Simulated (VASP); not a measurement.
Output of a VASP run:

**OSZICAR**
```
...
DAV:   6    -0.255239140360E+02    0.42620E+01   -0.22238E+01   785   0.397E+01    0.206E+01
DAV:   7    -0.254172470858E+02    0.10667E+00   -0.20000E+00   666   0.121E+01    0.136E+01
DAV:   8    -0.254471458329E+02   -0.29899E-01   -0.85829E-01   712   0.503E+00    0.334E+00
DAV:   9    -0.253694142665E+02    0.77732E-01   -0.22970E-01   816   0.336E+00    0.952E-01
DAV:  10    -0.253688003769E+02    0.61389E-03   -0.48678E-02   715   0.129E+00    0.341E-01
DAV:  11    -0.253685636714E+02    0.23671E-03   -0.81792E-04   707   0.196E-01    0.108E-01
DAV:  12    -0.253685310195E+02    0.32652E-04   -0.23649E-04   732   0.915E-02    0.700E-02
DAV:  13    -0.253685304995E+02    0.52006E-06   -0.10491E-05   682   0.211E-02    0.448E-03
DAV:  14    -0.253685306131E+02   -0.11361E-06   -0.83320E-07   384   0.849E-03
   1 F= -.20183044E+01 E0= -.20183044E+01  d E =-.201830E+01
       N       E                     dE             d eps       ncg     rms          rms(c)
DAV:   1    -0.458679063353E+02   -0.20499E+02   -0.44577E+02   719   0.163E+02    0.416E+01
DAV:   2    -0.206961954210E+02    0.25172E+02   -0.92343E+01   720   0.718E+01    0.129E+01
DAV:   3    -0.201225085587E+02    0.57369E+00   -0.29107E+00   738   0.984E+00    0.995E+00
DAV:   4    -0.199382017696E+02    0.18431E+00   -0.12200E-01   703   0.425E+00    0.394E+00
DAV:   5    -0.199105652255E+02    0.27637E-01   -0.10919E-01   697   0.222E+00    0.702E-01
DAV:   6    -0.199080107253E+02    0.25545E-02   -0.10181E-02   722   0.904E-01    0.322E-01
DAV:   7    -0.199081034376E+02   -0.92712E-04   -0.10059E-03   665   0.213E-01    0.965E-02
DAV:   8    -0.199081310893E+02   -0.27652E-04   -0.14959E-04   747   0.724E-02    0.228E-02
DAV:   9    -0.199081308290E+02    0.26027E-06   -0.62638E-06   659   0.202E-02
   2 F= -.67875279E+00 E0= -.67844426E+00  d E =0.133955E+01
       N       E                     dE             d eps       ncg     rms          rms(c)
DAV:   1    -0.371769820323E+02   -0.17269E+02   -0.23342E+02   677   0.127E+02    0.255E+01
DAV:   2    -0.249917414871E+02    0.12185E+02   -0.41033E+01   708   0.467E+01    0.191E+01
DAV:   3    -0.245528011118E+02    0.43894E+00   -0.11853E+00   701   0.947E+00    0.137E+01
DAV:   4    -0.244013450750E+02    0.15146E+00   -0.14264E-01   677   0.267E+00    0.269E+00
DAV:   5    -0.243893601988E+02    0.11985E-01   -0.30341E-02   730   0.174E+00    0.164E-01
DAV:   6    -0.243895904668E+02   -0.23027E-03   -0.22303E-03   667   0.317E-01    0.129E-01
DAV:   7    -0.243896476937E+02   -0.57227E-04   -0.60159E-04   708   0.135E-01    0.650E-02
DAV:   8    -0.243896096178E+02    0.38076E-04   -0.27254E-04   720   0.991E-02    0.481E-02
DAV:   9    -0.243896066004E+02    0.30174E-05   -0.20492E-05   691   0.299E-02    0.120E-02
DAV:  10    -0.243896066756E+02   -0.75248E-07   -0.11587E-06   341   0.697E-03
   3 F= -.22380202E+01 E0= -.22380202E+01  d E =-.219716E+00
       N       E                     dE             d eps       ncg     rms          rms(c)
DAV:   1    -0.243416603904E+02    0.47946E-01   -0.66969E-02   689   0.208E+00    0.418E-01
DAV:   2    -0.243379412700E+02    0.37191E-02   -0.13755E-02   714   0.865E-01    0.231E-01
DAV:   3    -0.243378550748E+02    0.86195E-04   -0.24255E-04   713   0.108E-01    0.157E-01
DAV:   4    -0.243378216203E+02    0.33455E-04   -0.49298E-05   682   0.528E-02    0.833E-03
DAV:   5    -0.243378207432E+02    0.87710E-06   -0.64947E-06   646   0.168E-02
   4 F= -.22385894E+01 E0= -.22385894E+01  d E =-.220285E+00
```

OUTCAR:
```
------------------------ aborting loop because EDIFF is reached ----------------------------------------
  FORCE on cell =-STRESS in cart. coord.  units (eV):
  Direction    XX          YY          ZZ          XY          YZ          ZX
  --------------------------------------------------------------------------------------
  Total       22.0245413     22.0245413     22.0245413     -0.0000000      0.0000000     -0.0000000
  in kB      448.4791098    448.4791098    448.4791098     -0.0000000      0.0000000     -0.0000000
  external PRESSURE =      -1.5208902 kB  Pullay stress =     450.0000000 kB
  volume of cell :       78.68
      direct lattice vectors                 reciprocal lattice vectors
     4.285074848 -0.000000000 -0.000000000     0.233368152  0.000000000 -0.000000000
    -0.000000000  4.285074848  0.000000000     0.000000000  0.233368152  0.000000000
     0.000000000 -0.000000000  4.285074848     0.000000000  0.000000000  0.233368152
  FREE ENERGIE OF THE ION-ELECTRON SYSTEM (eV)
  ---------------------------------------------------
  free  energy   TOTEN  =       -24.3378207432 eV

  energy  without entropy=      -24.3378207432  energy(sigma->0) =      -24.33782074
  enthalpy is  TOTEN    =        -2.2385894149 eV   P V=       22.0992313282

 reached required accuracy - stopping structural energy minimisation
```
(Selected blocks of OUTCAR.)

POSCAR:
```
Ag2O
1
    4.3644519858     0.0000000000     0.0000000000
    0.0000000000     4.3644519858     0.0000000000
    0.0000000000     0.0000000000     4.3644519858
Ag O
4 2
Direct
  0.7500000000   0.2500000000   0.7500000000
  0.2500000000   0.7500000000   0.7500000000
  0.7500000000   0.7500000000   0.2500000000
  0.2500000000   0.2500000000   0.2500000000
  0.0000000000   0.0000000000   0.0000000000
  0.5000000000   0.5000000000   0.5000000000
```

**Question.** Reconstruct the remaining input files.

**Answer.** Several could match; the one computed here: the input of the run itself, LDA (Ceperley-Alder, Perdew-Zunger), plane waves, VASP's LDA PAW potentials (set 64).

### KPOINTS
```
Automatic
0
Gamma
5 5 5
```

**INCAR**
```
SYSTEM = Ag2O
PREC = Accurate; ENCUT = 620; LREAL = .False.
LASPH = .True.
EDIFF = 1E-6; NELM = 100; ALGO = Normal
LMAXMIX = 4
ISMEAR = 0; SIGMA = 0.05
IBRION = 2; NSW = 40; ISIF = 3
EDIFFG = -0.02; PSTRESS = 450
LWAVE = .False.; LCHARG = .False.
```

POTCAR, in this order: Ag O (LDA.64 set). Program: vasp_std.

Energy and stress use the plane-wave basis of the starting cell.

The compound is Ag2O in the cuprite structure. This run relaxes it under an external pressure of 45 GPa. Symmetry was kept, so distortions that lower it aren't found.
